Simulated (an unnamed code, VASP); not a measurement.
# AlIn3N4 (random alloy of the wurtzite AlN-InN line, x = 0.75) in two plane-wave programs, part 2 of 2

Wanted: the spread between two codes on one cell, functional and k mesh.  The cell is taken from a series of runs on this material, whose earlier steps may have relaxed or scaled it; both programs get it as it stands.

VASP 6.6.1 and the unnamed code.

So far: The structure; the unnamed code: relaxation, LDA.

### Step 3. VASP: single point, LDA

Level of this step: LDA; plane waves and PAW (Al, N, In_d) (VASP).

The same cell, functional (in two slightly different forms), mesh and smearing now go to VASP, with its own data sets and cutoff.

Lines of VASP's logs that name or quote its potential files are left out.

Contents of INCAR:

```
SYSTEM = AlIn3N4
PREC = Accurate
ENCUT = 520
EDIFF = 1E-06
NELM = 120
ISMEAR = 0
SIGMA = 0.025
LREAL = Auto
ALGO = Normal
GGA = CA
NBANDS = 336
LORBIT = 11
LWAVE = .FALSE.
LCHARG = .FALSE.
ISIF = 2
LASPH = .TRUE.
GGA_COMPAT = .FALSE.
EFERMI = MIDGAP
KPAR = 4
```

Contents of POSCAR:

```
AlIn3N4
1.0
   10.4025000000      0.0000000000      0.0000000000
   -5.2012500000      9.0088300000      0.0000000000
    0.0000000000      0.0000000000     11.1950000000
Al N In
9 36 27
Direct
    0.0024406640      0.9986424430      0.9990620813
    0.1118394753      0.2235251414      0.7480303707
    0.0009683267      0.3318188932      0.9997766860
    0.9981099281      0.3338502336      0.5029656096
    0.1113595616      0.8901932881      0.2514962037
    0.6678410556      0.0003108062      0.0001429209
    0.7744809602      0.2168206082      0.2518624386
    0.6662729896      0.9997413649      0.5000267977
    0.7776094256      0.5550554290      0.2523805270
    0.1100106290      0.2241356536      0.0563912461
    0.0011455286      0.0032523646      0.3068155427
    0.1088136908      0.2218379079      0.5589280929
    0.0032004137      0.0019980397      0.8113979455
    0.1090086455      0.5549555270      0.0614470746
    0.9976340772      0.3318410937      0.3104778919
    0.1123178270      0.5551331305      0.5589102278
    0.9989883823      0.3337614318      0.8142474319
    0.1091700574      0.8863526118      0.0598838767
    0.0021147411      0.6673008593      0.3120768200
    0.1110851372      0.8899712837      0.5603573024
    0.9957147106      0.6634601830      0.8096025011
    0.4402187525      0.2215382020      0.0619830281
    0.3331541645      0.0004107082      0.3112282269
    0.4453103374      0.2224928209      0.5625189817
    0.3325842323      0.0009435187      0.8106386780
    0.4452856500      0.5545559190      0.0626887003
    0.3344799327      0.3349824561      0.3087985708
    0.4459925349      0.5574308762      0.5589638231
    0.3314643236      0.3358149726      0.8112282269
    0.4461605781      0.8847652803      0.0627065654
    0.3347877181      0.6662685388      0.3094238499
    0.4438173083      0.8900378851      0.5584635998
    0.3340979180      0.6685995851      0.8118356409
    0.7792175876      0.2227370258      0.0617239839
    0.6713559896      0.0009768194      0.3103171059
    0.7750493345      0.2210719927      0.5587226440
    0.6674331939      0.0021867435      0.8108798571
    0.7823209851      0.5611716505      0.0600625279
    0.6668663249      0.3348381532      0.3099330058
    0.7801403466      0.5553107340      0.5594015185
    0.6678084347      0.3359148746      0.8111567664
    0.7753223788      0.8902265888      0.0612505583
    0.6676319515      0.6654249220      0.3139883877
    0.7748207126      0.8863970127      0.5639928540
    0.6641662497      0.6639152920      0.8120589549
    0.1136190037      0.2205280819      0.2505672175
    0.9989468703      0.9991530532      0.5020276909
    0.1093353832      0.5546669212      0.2487717731
    0.1115495855      0.5593068134      0.7500937919
    0.0009196675      0.6680445740      0.0005359536
    0.9999422436      0.6694543021      0.5009200536
    0.1149681859      0.8922579292      0.7538990621
    0.3346081580      0.0019536388      0.0005627512
    0.4457323593      0.2239136492      0.2496025011
    0.3338455088      0.0002553051      0.4988030371
    0.4469534828      0.2226260236      0.7493255918
    0.3327223837      0.3334284252      0.9988923627
    0.4458729016      0.5568647649      0.2480393033
    0.3328554796      0.3334062248      0.4975524788
    0.4436621788      0.5526355809      0.7499330058
    0.3324257409      0.6649476125      0.0022778026
    0.4479530006      0.8896382771      0.2478606521
    0.3315797693      0.6678891710      0.5014202769
    0.4460449370      0.8889944643      0.7496739616
    0.7779275216      0.2215604024      0.7508798571
    0.6687664896      0.3291215396      0.9988387673
    0.6645673913      0.3340278371      0.5009021885
    0.7791253455      0.5560877495      0.7504957570
    0.6715621123      0.6691323957      0.0011790978
    0.7804979055      0.8912145084      0.2492809290
    0.6621470772      0.6627608691      0.4970522555
    0.7756627850      0.8859086030      0.7519874944
```

Contents of KPOINTS:

```
Automatic mesh
0
Gamma
2 2 1
0 0 0
```

PAW data sets: Al, N and In_d (LDA family, release 64).

Run with:

```console
mpirun -np 8 vasp_std
```

Numbers of over 12 decimals in the logs are rounded to 6 here.

Log:

```text
[banner, memory and clock lines left out]
running    8 mpi-ranks, on    1 nodes
[...]
|                                                                             |
|           W    W    AA    RRRRR   N    N  II  N    N   GGGG   !!!           |
|           W    W   A  A   R    R  NN   N  II  NN   N  G    G  !!!           |
|           W    W  A    A  R    R  N N  N  II  N N  N  G       !!!           |
|           W WW W  AAAAAA  RRRRR   N  N N  II  N  N N  G  GGG   !            |
|           WW  WW  A    A  R   R   N   NN  II  N   NN  G    G                |
|           W    W  A    A  R    R  N    N  II  N    N   GGGG   !!!           |
|                                                                             |
|     For optimal performance we recommend to set                             |
|       NCORE = 2 up to number-of-cores-per-socket                            |
|     NCORE specifies how many cores store one orbital (NPAR=cpu/NCORE).      |
|     This setting can greatly improve the performance of VASP for DFT.       |
[...]
|     multi-core architectures or massively parallel machines. Do your        |
|     Unfortunately you need to use the default for GW and RPA                |
|     calculations (for HF NCORE is supported but not extensively tested      |
|     yet).                                                                   |
|                                                                             |

 LDA part: xc-table for (Slater(with rela. corr.)+CA(PZ))
 , standard interpolation
 POSCAR, INCAR and KPOINTS ok, starting setup
[...]
entering main loop
       N       E                     dE             d eps       ncg     rms          rms(c)
DAV:   1     0.847675584995E+04    0.84768E+04   -0.22717E+05  2688   0.218E+03
DAV:   2     0.176991281732E+04   -0.67068E+04   -0.65077E+04  2688   0.644E+02
DAV:   3    -0.162757469856E+03   -0.19327E+04   -0.17943E+04  2720   0.299E+02
DAV:   4    -0.533144557339E+03   -0.37039E+03   -0.36069E+03  3944   0.119E+02
[...]
DAV:  16    -0.469161576556E+03    0.17650E-05   -0.92352E-06  3488   0.152E-02    0.125E-02
DAV:  17    -0.469161575276E+03    0.12800E-05   -0.49976E-06  2640   0.887E-03    0.528E-03
DAV:  18    -0.469161575434E+03   -0.15783E-06   -0.22432E-06  1832   0.601E-03
   1 F= -.46916158E+03 E0= -.46916158E+03  d E =-.249300E-20
```

Parts of OUTCAR (step 3):

```text
 POSITION                                       TOTAL-FORCE (eV/Angst)
 -----------------------------------------------------------------------------------
     -5.16880      8.99660     11.18450        -0.403601      0.464232     -0.028896
      0.00080      2.01370      8.37420        -0.104221      0.048530      0.438905
     -1.71580      2.98930     11.19250         0.017351     -0.073814     -0.024187
      8.64640      3.00760      5.63070         0.011778     -0.141569     -0.526994
     -3.47170      8.01960      2.81550        -0.058461     -0.121982     -0.119695
      6.94560      0.00280      0.00160         0.157591     -0.043777     -0.013841
      6.92880      1.95330      2.81960         0.403551      0.585305      0.004202
      1.73100      9.00650      5.59780         0.142452      0.104426     -0.017806
      5.20210      5.00040      2.82540         0.157866      0.149968     -0.268505
     -0.02140      2.01920      0.63130        -1.770207     -1.290889     -0.818403
     -0.00500      0.02930      3.43480         2.288166     -1.762346      0.137372
     -0.02190      1.99850      6.25720        -1.744065      1.312319      1.752586
      0.02290      0.01800      9.08360        -0.418246      1.964070      1.420080
     -1.75250      4.99950      0.68790         0.245416     -2.220257     -1.075137
[...]
-----------------------------------------------------------------------------------
    total drift:                                0.024799      0.070487     -0.076166

  FREE ENERGIE OF THE ION-ELECTRON SYSTEM (eV)
  ---------------------------------------------------
  free  energy   TOTEN  =      -469.1615754343 eV

  energy  without entropy=     -469.1615754343  energy(sigma->0) =     -469.16157543
```

The gap is read on the k-mesh alone, so it is an upper bound where the band edges lie off the mesh.

### Step 4. Differences

Known differences besides the PAW data sets themselves: the two LDA forms differ slightly; the cutoff is 420 eV in the unnamed code and 520 eV in VASP (PREC = Accurate, projectors in real space); the unnamed code makes its cores anew for this functional, VASP keeps those of its LDA data sets. Total energies have different zeros and are not compared.

Forces on 10 of the 72 atoms, picked by the larger force of the two programs (eV/Å; atoms numbered as in POSCAR):

```csv
atom,"unnamed code x, y, z","VASP x, y, z"
N11,"2.275, -1.753, 0.138","2.288, -1.762, 0.137"
N12,"-1.730, 1.304, 1.743","-1.744, 1.312, 1.753"
N18,"-1.706, 1.777, 1.544","-1.716, 1.782, 1.555"
N19,"-2.139, 1.298, -1.602","-2.152, 1.305, -1.613"
N30,"1.403, 1.788, -1.393","1.414, 1.796, -1.401"
N34,"1.968, -1.478, 0.837","1.982, -1.487, 0.844"
N35,"-0.618, 2.183, 1.690","-0.621, 2.193, 1.704"
N38,"-0.126, -1.101, 2.408","-0.128, -1.107, 2.425"
N42,"0.190, 2.225, -1.725","0.192, 2.238, -1.737"
N43,"1.877, -0.776, -1.810","1.888, -0.783, -1.817"
```

The forces differ by 7.3 meV/Å r.m.s., which is 0.8 % of the r.m.s. force of 0.90 eV/Å (both taken over all components).

### Step 5. What came out

| Quantity | Value |
| --- | --- |
| r.m.s. force difference (single point, LDA) | 0.81 % of the r.m.s. force |

**Reading.** The r.m.s. force difference is 0.81 % of the r.m.s. force (single point, LDA), within the 3 % picked in this series as the mark of a large difference. 1 further run on this material is not shown. How closely two codes agree says nothing of how well the functional describes the real material.

[Lines on the potential files, build, host, timing and source positions are cut from VASP's logs without a mark.]

[Logs are printed without paths, hosts, clocks, repeated set-up lines and the standing remarks that a program may print on its own settings, such as how far it seeks lower states.]

[Hosts, paths, dates, database ids (printed as entryN), source tags and the programs' standing remarks are cut or masked in the printed files.]
